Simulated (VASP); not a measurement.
Level of theory: PBEsol GGA, VASP's PBE PAW potentials (set 64) (plane waves; VASP 6.6.1).

VASP input:

### POSCAR
```
AlB2
3.0319740
  0.5000000000  -0.8660252364   0.0000000000
  0.5000000000   0.8660252364   0.0000000000
  0.0000000000   0.0000000000   1.0830561212
Al B
1 2
direct
  0.0000000000   0.0000000000   0.0000000000
  0.3333330000   0.6666670000   0.5000000000
  0.6666670000   0.3333330000   0.5000000000
```

KPOINTS:
```
Automatic mesh
0
Gamma
16 16 13
0 0 0
```

INCAR:
```
! general
SYSTEM = AlB2
PREC   = Accurate
ENCUT  = 400
LREAL  = .False.
LASPH  = .True.   ! aspherical one-centre terms

! electronic loop
EDIFF  = 1E-6
NELM   = 100   ! most electronic steps
ALGO   = Normal

! smearing
ISMEAR = 0
SIGMA  = 0.136   ! width (eV)

! functional
GGA    = PS   ! PBEsol

! ions
ISIF   = 2

! output
LWAVE  = .False.
LCHARG = .False.
```

POTCAR, in this order: Al B (PBE.64 set). Program: vasp_std.

**Question.** What will the output report for the number of irreducible k-points (NKPTS), largest plane-wave count, number of space-group operations, FFT grid (NGX, NGY, NGZ)?

**Answer.** 
```json
{
 "number of irreducible k-points (NKPTS)": "210",
 "largest_plane_wave_count": "492",
 "number_of_space_group_operations": "24",
 "FFT grid (NGX, NGY, NGZ)": "20 × 20 × 24"
}
```

The structure is a typed AlB2 crystal (P6/mmm). The cell was not relaxed at this level. The run is one of a series of settings (GGA = PS against the base run), some of them coarse on purpose. The electron count is odd and the run is not spin-polarised, which forces a metal.
